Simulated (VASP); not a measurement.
A convergence study with VASP on Ca (fcc): one setting is varied, all else stays as given below, so the limit is that of these other settings. The cell's lengths are 1 % over those of the tabulated start, so it is off equilibrium.

```
Ca
1.0
    0.00000     2.81790     2.81790
    2.81790     0.00000     2.81790
    2.81790     2.81790     0.00000
Ca
1
Direct
  0.00000   0.00000   0.00000
```

Method: PBE GGA, VASP's PBE PAW potentials (set 64) (plane waves; VASP). The tightest run used: 1000 eV cut-off, 13×13×13 Γ-centred mesh, first-order Methfessel-Paxton smearing of 0.10 eV, potentials Ca_sv.

The settings run are ENCUT = 150; ENCUT = 200; ENCUT = 250; ENCUT = 300; ENCUT = 350; ENCUT = 400; ENCUT = 450; ENCUT = 500; ENCUT = 550; ENCUT = 600; ENCUT = 650; ENCUT = 700; ENCUT = 750; ENCUT = 800; ENCUT = 850; ENCUT = 1000. From which on does the energy per atom stay within 0.01 eV/atom of the tightest run?

From ENCUT = 300 on: it is off by 0.0073 there and by no more than 0.01 in any finer run, while ENCUT = 250 is off by 0.0160.
```json
[
 {"setting": "ENCUT = 150", "E (eV/atom)": "-2.5642", "pressure (GPa)": "-29.89", "plane waves": "194", "difference judged (eV/atom)": "0.6431"},
 {"setting": "ENCUT = 200", "E (eV/atom)": "-2.0248", "pressure (GPa)": "-4.10", "plane waves": "299", "difference judged (eV/atom)": "0.1037"},
 {"setting": "ENCUT = 250", "E (eV/atom)": "-1.9371", "pressure (GPa)": "-1.28", "plane waves": "415", "difference judged (eV/atom)": "0.0160"},
 {"setting": "ENCUT = 300", "E (eV/atom)": "-1.9284", "pressure (GPa)": "-1.08", "plane waves": "537", "difference judged (eV/atom)": "0.0073"},
 {"setting": "ENCUT = 350", "E (eV/atom)": "-1.9243", "pressure (GPa)": "-0.99", "plane waves": "678", "difference judged (eV/atom)": "0.0033"},
 {"setting": "ENCUT = 400", "E (eV/atom)": "-1.9222", "pressure (GPa)": "-0.93", "plane waves": "869", "difference judged (eV/atom)": "0.0011"},
 {"setting": "ENCUT = 450", "E (eV/atom)": "-1.9213", "pressure (GPa)": "-0.92", "plane waves": "982", "difference judged (eV/atom)": "0.0003"},
 {"setting": "ENCUT = 500", "E (eV/atom)": "-1.9214", "pressure (GPa)": "-0.92", "plane waves": "1154", "difference judged (eV/atom)": "0.0003"},
 {"setting": "ENCUT = 550", "E (eV/atom)": "-1.9214", "pressure (GPa)": "-0.92", "plane waves": "1363", "difference judged (eV/atom)": "0.0003"},
 {"setting": "ENCUT = 600", "E (eV/atom)": "-1.9214", "pressure (GPa)": "-0.91", "plane waves": "1508", "difference judged (eV/atom)": "0.0003"},
 {"setting": "ENCUT = 650", "E (eV/atom)": "-1.9213", "pressure (GPa)": "-0.90", "plane waves": "1708", "difference judged (eV/atom)": "0.0002"},
 {"setting": "ENCUT = 700", "E (eV/atom)": "-1.9213", "pressure (GPa)": "-0.90", "plane waves": "1903", "difference judged (eV/atom)": "0.0002"},
 {"setting": "ENCUT = 750", "E (eV/atom)": "-1.9212", "pressure (GPa)": "-0.90", "plane waves": "2116", "difference judged (eV/atom)": "0.0001"},
 {"setting": "ENCUT = 800", "E (eV/atom)": "-1.9212", "pressure (GPa)": "-0.90", "plane waves": "2316", "difference judged (eV/atom)": "0.0001"},
 {"setting": "ENCUT = 850", "E (eV/atom)": "-1.9211", "pressure (GPa)": "-0.90", "plane waves": "2565", "difference judged (eV/atom)": "0.0001"},
 {"setting": "ENCUT = 1000", "E (eV/atom)": "-1.9211", "pressure (GPa)": "-0.90", "plane waves": "3242", "difference judged (eV/atom)": "0.0000"}
]
```

Left out are rungs that failed or repeat a setting and relaxations that didn't move; long series are thinned to 24 rows.

The compound is Ca in the fcc structure. The cell was not relaxed at this level.
